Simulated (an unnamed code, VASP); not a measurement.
# Cross-check of CdS (buckled honeycomb sheet of CdS) between VASP and the unnamed code

One calculation is typed for both programs; each brings its own data sets. How far apart do they land? Of the first pair: The structure shown is the start of the unnamed-code relaxation below; VASP solves that cell, so the two are compared at the walk's first step.

Calculated with the unnamed code; plane waves, with VASP 6.6.1 beside it; PBE.

## 1. The structure

The cell holds 2 atoms: 1 Cd and 1 S. Cell: a = 4.186 Å, b = 4.186 Å, c = 13.600 Å, α = 90.0°, β = 90.0°, γ = 120.0°. As first built, before any earlier steps moved the atoms or strained the cell (in the runner's words): own sheet built from covalent radii; start for a relaxation. Vacuum lies along c.

Structure file:

```cif
data_structure
_symmetry_space_group_name_H-M 'P 1'
_symmetry_Int_Tables_number 1
_cell_length_a 4.1857
_cell_length_b 4.1857
_cell_length_c 13.6000
_cell_angle_alpha 90.000
_cell_angle_beta 90.000
_cell_angle_gamma 120.000
_cell_volume 206.35
loop_
_atom_site_label
_atom_site_type_symbol
_atom_site_fract_x
_atom_site_fract_y
_atom_site_fract_z
_atom_site_occupancy
Cd1 Cd 0.33333 0.66667 0.52206 1
S2 S 0.66667 0.33333 0.47794 1
```

## 2. The unnamed code: relaxation, PBE

The unnamed code runs on its PAW soft_1 files.

The two programs are compared at the cell with which this relaxation starts, whose forces are those of its first step.

input.yaml reads:

```yaml
crystal:
  lattice:
    - [4.185726, 0.0, 0.0]
    - [-2.092863, 3.624945, 0.0]
    - [0.0, 0.0, 13.6]
  atoms:
    - { symbol: Cd, position: [0.33333333, 0.66666667, 0.52205882] }
    - { symbol: S, position: [0.66666667, 0.33333333, 0.47794118] }
kpoints:
  mp_grid: { grid: [5, 5, 1] }
scf:
  occupations: { method: fermi_dirac, width: 0.05 }
  max_iter: 100
  lower_state_search: "off"
hamiltonian:
  xc: pbe
  pseudopotentials: { kind: paw, paw: { folder: soft_1 } }
relax:
  adjacent_minimum: "off"
  f_tol: 0.05
  max_steps: 40
  cell: { fix: [c, alpha, beta] }
```

The run is started by

```sh
dft run input.yaml --threads 4 --pin off --max-ram 10240MiB --backend cpu --events-out ev --progress --plain --runs-dir out
```

Numbers of over 12 decimals in the logs are rounded to 6 here.

What it wrote:

```text
Engine: dft, aarch64-unknown-linux-gnu
Pseudopotentials: kind: paw
Pseudopotential: Cd, paw, valence charge 20, recommended cutoff 420 eV (normal), soft_1/Cd.paw
Pseudopotential: S, paw, valence charge 6, recommended cutoff 420 eV (normal), soft_1/S.paw
Functional definition: PBE
  parameter kappa = 0.804
  parameter beta = 0.066725
  exchange = pbe_x(kappa = kappa, mu = beta*pi^2/3)
  correlation = pbe_c(beta = beta)
Crystal: 2 atoms, lattice volume = 206.353 Å³
Basis set: ecut = 420 eV, 3963 PW (Γ), exchange–correlation on 60×60×192 points (8 copies of the dense FFT grid, shifted against one another)
Bands: 17, of which v1, the nominal top of the filled ones, is band 13 counted from 1 (12 counted from 0)
Symmetry: 6 space group operations
Space group: P3m1 (ITA 156), of the structure as read, at distance tolerance 5.9e-5 Å
k-points: 5 of 25 (time reversal used)
Non-local potential: Cd, projectors of the file, l = 0: 3, l = 1: 2, l = 2: 2, l = 3: 1
Non-local potential: S, projectors of the file, l = 0: 2, l = 1: 2, l = 2: 1
PAW form: soft (Blöchl's): semilocal exchange-correlation on the pseudo side does not see the compensation charge
PAW one-centre angular grid: Cd, 590 points (default); XC on 64 Gauss nodes
PAW one-centre angular grid: S, 110 points (default); XC on 64 Gauss nodes
Initial density: superposition of atomic densities (neutral atoms: chi_scale 0, normalization atom)
Initial wavefunctions: pseudopotential atomic-orbital guess
Functional: x = pbe(κ = 0.804, μ = 0.219515), c = pbe(β = 0.066725)
SCF iter   1: F=—  HF=-9158.142195 eV  |F-HF|=—  |Δ(HF+E_count)|=         —  Δρ=2.27e-2  dr2=2.96e0  ethr=3.10e-3  ⟨swp⟩=8.2  Hψ=559  notcnv=0
preconditioner: auto → Resta (q_TF=auto, 1.932 Å⁻¹)  ε∞=2.0  [insulator: Δε(μ)=2.494 eV  Ē_g=11.033 eV  σ=0.050 eV  W_gap=1.00  n_scr=26 (ndim 8)  ℏωp=11.0 eV  f_vac=0.684  D(μ)=0.00/eV (n_scr^D=0)  ε∞_Penn≈2.0  vacuum switching on, ρ_ref=8.8e-3 e/Å³]
SCF iter   2: F=—  HF=-9157.341611 eV  |F-HF|=—  |Δ(HF+E_count)|=   8.01e-1  Δρ=9.50e-3  dr2=1.83e-1  ethr=3.10e-3  ⟨swp⟩=3.0  Hψ=210  notcnv=0
SCF iter   3: F=—  HF=-9157.308311 eV  |F-HF|=—  |Δ(HF+E_count)|=   3.33e-2  Δρ=4.26e-3  dr2=3.90e-2  ethr=7.05e-4  ⟨swp⟩=3.6  Hψ=194  notcnv=0
SCF iter   4: F=—  HF=-9157.304643 eV  |F-HF|=—  |Δ(HF+E_count)|=   3.67e-3  Δρ=1.60e-3  dr2=5.87e-3  ethr=1.50e-4  ⟨swp⟩=3.0  Hψ=150  notcnv=0
SCF iter   5: F=—  HF=-9157.303710 eV  |F-HF|=—  |Δ(HF+E_count)|=   9.33e-4  Δρ=2.60e-4  dr2=1.95e-4  ethr=2.26e-5  ⟨swp⟩=2.8  Hψ=140  notcnv=0
SCF iter   6: F=—  HF=-9157.303762 eV  |F-HF|=—  |Δ(HF+E_count)|=   5.15e-5  Δρ=8.06e-5  dr2=1.99e-5  ethr=7.51e-7  ⟨swp⟩=2.0  Hψ=119  notcnv=0
SCF iter   7: F=—  HF=-9157.303727 eV  |F-HF|=—  |Δ(HF+E_count)|=   3.47e-5  Δρ=2.01e-5  dr2=2.06e-6  ethr=7.64e-8  ⟨swp⟩=2.0  Hψ=125  notcnv=0
SCF iter   8: F=-9157.303727 eV  HF=-9157.303727 eV  |F-HF|=1.42e-8  |Δ(HF+E_count)|=   4.05e-8  Δρ=4.04e-6  dr2=3.59e-8  ethr=3.85e-10  ⟨swp⟩=4.0  Hψ=387  notcnv=0
SCF 1 converged in 8 iterations: F = -9157.303727 eV  dr2 = 3.59e-8
  greatest PAW one-centre occupation: 1.000 electrons in one spin orbital (limit 2), on the Cd atom at site 0 (counted from 0), in its partial waves of l = 0
relax step   1: F+E_penalty+E_count = -9157.30372717 eV  Δ(F+E_penalty+E_count) = +0.000e0 eV  max|allowed force component| = 4.617e-1 eV/Å  Δτ_max = 0.0000 Å  P = -0.167 GPa  Ω = 206.353 Å³  fix = [c, alpha, beta]  reactions: c -0.226 GPa  (8 SCF iters, dr2 threshold 1.00e-7 eV, accepted)
[...]
relax step   3: F+E_penalty+E_count = -9157.38489690 eV  Δ(F+E_penalty+E_count) = -2.044e-2 eV  max|allowed force component| = 9.286e-2 eV/Å  Δτ_max = 0.0772 Å  P = -0.101 GPa  Ω = 212.593 Å³  energy of the carried Pulay correction = -2.524e-4 eV  fix = [c, alpha, beta]  reactions: c -0.019 GPa  (7 SCF iters, dr2 threshold 2.00e-7 eV, accepted)
[...]
relax step   4: F+E_penalty+E_count = -9157.39125381 eV  Δ(F+E_penalty+E_count) = -6.357e-3 eV  max|allowed force component| = 4.251e-2 eV/Å  Δτ_max = 0.0517 Å  P = -0.069 GPa  Ω = 213.138 Å³  energy of the carried Pulay correction = -2.741e-4 eV  fix = [c, alpha, beta]  reactions: c -0.005 GPa  (6 SCF iters, dr2 threshold 2.00e-7 eV, accepted)
[...]
relax step   5: F+E_penalty+E_count = -9157.39406540 eV  Δ(F+E_penalty+E_count) = -2.812e-3 eV  max|allowed force component| = 5.953e-3 eV/Å  Δτ_max = 0.0600 Å  P = +0.002 GPa  Ω = 212.755 Å³  energy of the carried Pulay correction = -2.589e-4 eV  fix = [c, alpha, beta]  reactions: c +0.000 GPa  (6 SCF iters, dr2 threshold 2.58e-8 eV, accepted)
[...]
relax step   6: F+E_penalty+E_count = -9157.39432760 eV  Δ(F+E_penalty+E_count) = -2.622e-4 eV  max|allowed force component| = 5.980e-3 eV/Å  Δτ_max = 0.0000 Å  P = +0.002 GPa  Ω = 212.755 Å³  fix = [c, alpha, beta]  reactions: c -0.000 GPa  stress off target by 2.32e-3 GPa on what of the cell is left free  SCF on the basis re-selected at this cell (its energy is not comparable with the rows above)  (6 SCF iters)
basis re-selected at this cell: Δ(F+E_penalty+E_count) = -2.622e-4 eV, ΔP = -0.000 GPa vs the last step (what re-selecting the basis moved, of the pressure what is left beyond the Pulay correction that the steps carried, after the strain that the cell walked since its last selection, with what the two solves' SCF thresholds leave and, on support functions, any second-order correction that the steps lacked; it is no m [...]
SCF converged after 6 iterations
Free energy (F): -9157.394328 eV
Harris-Foulkes:  -9157.394328 eV  (|F-HF|=9.48e-9)
Internal energy: -9157.394328 eV  (E = F + TS)
E sigma→0 (E₀):  -9157.394328 eV
Entropy (-TS):   -0.000000 eV (-0.000 meV/atom)
Fermi energy:    -2.049753 eV
--- Per-component energies (eV) ---
  E_band       = -755.431192
  E_kinetic    = 545.132332
  E_local      = -10581.716172  (includes V_loc(G=0)·N_el)
  E_nonlocal   = 154.124668
  E_hartree    = 4985.576408
  E_xc         = -244.868661
  E_vxc        = -277.843393  (∫ρ·V_xc dr)
  E_paw        = -4707.424048  (= ΣΔE_a)
  E_vpaw       = -566.281981  (= ΣTr[D̂ρ^β])
  E_aug_tail   = 0.000341  (compensation charges beyond the density's cutoff)
  E_ewald      = 691.780804
  E_smearing   = -0.000000  (= −TS)
  E_closure    = -0.000000  (closes the sum)
  Σ components = -9157.394328   (vs F -9157.394328, Δ=0.00e0)
--- Forces (eV/Å), atoms counted from 1 ---
  atom   1  Cd     0.00000000    -0.00000000    -0.00597955
  atom   2  S      0.00000000     0.00000000     0.00597961
  max |Σ_I F_I| component: 6.52e-8 eV/Å
--- Stress (GPa, compression-positive) ---
        0.002320      -0.000000       0.000000
        0.000000       0.002320       0.000000
        0.000000       0.000000      -0.000110
  P = ⅓ Tr σ = 0.0015 GPa (0.015 kbar)
--- Relaxed structure (5 steps of the walk, 5 accepted, 1 SCFs on fresh bases) ---
  F+E_penalty+E_count = -9157.39432760 eV   max|allowed force component| = 5.980e-3 eV/Å   (the final SCF, on the basis selected at the relaxed cell)
  cell:  # Å, volume = 212.7553 Å³
    - [4.250161, 0, 0]
    - [-2.125081, 3.680747, 0]
    - [0, 0, 13.6]
  atoms:
    - { symbol: Cd, position: [0.333333, 0.666667, 0.500981] }
    - { symbol: S, position: [0.666667, 0.333333, 0.499019] }
```

Elapsed: 4.8 s, on 4 threads of Arm Neoverse V1, shared host; peak memory 0.43 GiB.

## 3. VASP: single point, PBE, start cell, pair 1

The same cell, functional, mesh and smearing now go to VASP, with its own data sets.

Lines of VASP's logs that name or quote its potential files are left out.

INCAR reads:

```
PREC = Accurate
ENCUT = 520
EDIFF = 1E-6
ISMEAR = -1
SIGMA = 0.05
LREAL = F
LASPH = T
NELM = 100
ALGO = Normal
ISIF = 2
LWAVE = F
LCHARG = F
GGA = PE
NBANDS = 16
```

POSCAR reads:

```
CdS
1.0
    4.1857260000      0.0000000000      0.0000000000
   -2.0928630000      3.6249450000      0.0000000000
    0.0000000000      0.0000000000     13.6000000000
Cd S
1 1
Direct
    0.3333333300      0.6666666700      0.5220588200
    0.6666666700      0.3333333300      0.4779411800
```

KPOINTS reads:

```
Automatic mesh
0
Gamma
  5 5 1
```

PAW data sets: Cd and S (PBE family, release 64).

The run is started by

```sh
mpirun -np 1 vasp_std > vasp.out
```

What it wrote:

```text
[banner, memory and clock lines left out]
POSCAR found type information on POSCAR CdS
 POSCAR found :  2 types and       2 ions
 LDA part: xc-table for (Slater+PW92), standard interpolation
 POSCAR, INCAR and KPOINTS ok, starting setup
 FFT: planning ... GRIDC
 FFT: planning ... GRID_SOFT
 FFT: planning ... GRID
 WAVECAR not read
 entering main loop
N       E                     dE             d eps       ncg     rms          rms(c)
DAV:   1     0.118803398940E+03    0.11880E+03   -0.64563E+03   160   0.829E+02
DAV:   2     0.287661499129E+01   -0.11593E+03   -0.11056E+03   200   0.206E+02
DAV:   3    -0.623301643285E+01   -0.91096E+01   -0.90200E+01   176   0.612E+01
DAV:   4    -0.638338582200E+01   -0.15037E+00   -0.15030E+00   200   0.758E+00
DAV:   5    -0.638600955370E+01   -0.26237E-02   -0.26237E-02   176   0.967E-01    0.732E+00
DAV:   6    -0.558932749818E+01    0.79668E+00   -0.16121E+00   232   0.126E+01    0.591E+00
DAV:   7    -0.555900549456E+01    0.30322E-01   -0.32435E-01   192   0.355E+00    0.264E+00
DAV:   8    -0.555346396257E+01    0.55415E-02   -0.32851E-02   192   0.197E+00    0.311E-01
DAV:   9    -0.555177370419E+01    0.16903E-02   -0.53363E-03   208   0.786E-01    0.132E-01
DAV:  10    -0.555176947657E+01    0.42276E-05   -0.47031E-04   184   0.166E-01    0.113E-01
DAV:  11    -0.555171725261E+01    0.52224E-04   -0.83902E-04   176   0.140E-01    0.654E-02
DAV:  12    -0.555181235102E+01   -0.95098E-04   -0.78640E-05   184   0.747E-02    0.301E-02
DAV:  13    -0.555261029127E+01   -0.79794E-03   -0.22581E-04   192   0.562E-02    0.210E-02
DAV:  14    -0.555269041131E+01   -0.80120E-04   -0.64707E-06   192   0.126E-02    0.143E-02
DAV:  15    -0.555288333417E+01   -0.19292E-03   -0.12305E-05   192   0.136E-02    0.542E-03
DAV:  16    -0.555298957157E+01   -0.10624E-03   -0.10109E-05   192   0.123E-02    0.545E-03
DAV:  17    -0.555303202017E+01   -0.42449E-04   -0.24188E-06   168   0.493E-03    0.286E-03
DAV:  18    -0.555304311731E+01   -0.11097E-04   -0.43392E-07   144   0.284E-03    0.939E-04
DAV:  19    -0.555305111301E+01   -0.79957E-05   -0.33687E-07   136   0.180E-03    0.228E-03
DAV:  20    -0.555305360790E+01   -0.24949E-05   -0.62029E-08   144   0.103E-03    0.458E-04
DAV:  21    -0.555305512966E+01   -0.15218E-05   -0.94497E-08   128   0.107E-03    0.113E-03
DAV:  22    -0.555305525338E+01   -0.12372E-06   -0.17651E-08   160   0.550E-04
   1 F= -.55530553E+01 E0= -.55530553E+01  d E =-.427077E-08
```

(Continued in part 2 of 2.)

[Lines on the potential files, build, host, timing and source positions are cut from VASP's logs without a mark.]

[Logs are printed without paths, hosts, clocks, repeated set-up lines and the standing remarks that a program may print on its own settings, such as how far it seeks lower states.]

[Hosts, paths, dates, database ids (printed as entryN), source tags and the programs' standing remarks are cut or masked in the printed files.]

[VASP runs that did not converge can be left out without a line of their own.]
